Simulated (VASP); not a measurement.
VASP runs on NaBr (space group Fm-3m) share one base input (PBE GGA, plane waves, VASP's PBE PAW potentials (set 64)) and change the settings named in each case.

### INCAR
```
ALGO = Normal
EDIFF = 1E-6
ENCUT = 300
GGA = PE
ISIF = 2
ISMEAR = -1
LASPH = .TRUE.
LCHARG = .FALSE.
LMAXMIX = 4
LREAL = .FALSE.
LWAVE = .FALSE.
NELM = 100
PREC = Accurate
SIGMA = 0.01
SYSTEM = NaBr
```

### KPOINTS
```
Automatic
0
gamma
 5 5 5
```

File POSCAR:
```
NaBr
1
    0.0000000000     2.9645020000     2.9645020000
    2.9645020000     0.0000000000     2.9645020000
    2.9645020000     2.9645020000     0.0000000000
Na Br
1 1
Direct
  0.0000000000   0.0000000000   0.0000000000
  0.5000000000   0.5000000000   0.5000000000
```

POTCAR, in this order: Na_pv Br (PBE.64 set). Program: vasp_std.

```json
[
 {"change": "base run", "E(σ→0) (eV/atom)": "-3.0551", "pressure (GPa)": "1.17"},
 {"change": "GGA removed, POTCAR Na_pv Br (LDA.64 set)", "E(σ→0) (eV/atom)": "-3.3655", "pressure (GPa)": "___"},
 {"change": "GGA_COMPAT = .FALSE., LNONCOLLINEAR = .TRUE., LSORBIT = .TRUE., MAGMOM = 0.0 0.0 0.0 0.0 0.0 0.0, program vasp_ncl", "E(σ→0) (eV/atom)": "-3.0677", "pressure (GPa)": "1.16"},
 {"change": "KPOINTS 7×7×7 Γ-centred mesh", "E(σ→0) (eV/atom)": "-3.0553", "pressure (GPa)": "1.16"}
]
```

Question: What belongs in the gaps?

Answer: 
- GGA removed, POTCAR Na_pv Br (LDA.64 set), pressure (GPa): -1.64

Energies of different potentials or functionals have different zeros.  At 300 eV the pressure can carry a Pulay error.

Left out are runs that ran out of time, are held back, or changed the cell or the kind of run, fixed moments of cells without a moment, rows past the twelfth, gaps on odd meshes, pressures of charged cells and columns that move by less than the noise.

The structure comes from a computed database's NaBr entry; how it stands against other phases isn't given here. The cell was not relaxed at this level, its lattice was scaled by up to 2.5 %.
